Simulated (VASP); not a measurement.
Here is the system:

```
CELL_PARAMETERS angstrom
      2.59325     0.00000     0.00000
     -0.86442     2.44494     0.00000
      0.00000     0.00000    25.41081
ATOMIC_POSITIONS crystal
  V  0.50000 0.50000 0.33816
  V  0.00000 0.00000 0.41665
  V  0.50000 0.50000 0.50000
  V  0.00000 0.00000 0.58335
  V  0.50000 0.50000 0.66184
```

The numbers are results of PBE GGA, VASP's PBE PAW potentials (set 64) (plane waves; VASP 6.6.1), not measurements. Numerical set-up: PREC = Normal, 400 eV cut-off, 11×11×1 Γ-centred mesh, first-order Methfessel-Paxton smearing of 0.10 eV, potentials V_sv.

Q: Estimate the energy per atom (σ→0), band gap (on the k-mesh) with the smallest direct gap where there is one.

A: 
The band gap (on the k-mesh) is none (metal, semimetal or under 0.01 eV) and the energy per atom (σ→0) is -8.611 eV/atom.

Total energies compare only between runs with the same potentials, cut-off and functional.

The cell is a thin slab with vacuum, built from V (bcc): (110) face. The run is not spin-polarised, so no magnetic state was tried.
